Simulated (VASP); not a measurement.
A 63-atom supercell of Ge (diamond) holds Ge vacancy in charge state +1. It is relaxed twice with PBE, with the total moment held at 1 and at 3 μB, and the energies are then computed at these fixed geometries, where forces of up to 0.46 eV/Å remain. These are HSE06 screened hybrid, VASP's PBE PAW potentials (set 64) (plane waves; VASP) values and carry that method's errors. Numerical set-up: PREC = Normal, LREAL = Auto, ISYM = 0, NELECT = 251.0, EDIFF = 1E-5, 400 eV cut-off, 1×1×1 Γ-centred mesh, Gaussian smearing of 0.050 eV, potentials Ge.

The cell is charged, with a uniform compensating background. The supercell is sampled at Γ alone, which is coarse: total energies, pressure and levels can be off, energies of defects by several tenths of an eV.

Q: Which spin state lies lower, and by how much?

A: The state with 1 μB lies lower, by 0.52 eV.

The cell is a supercell with a defect, built from Ge (diamond). The cell's shape and the atoms' positions come from PBE relaxations.
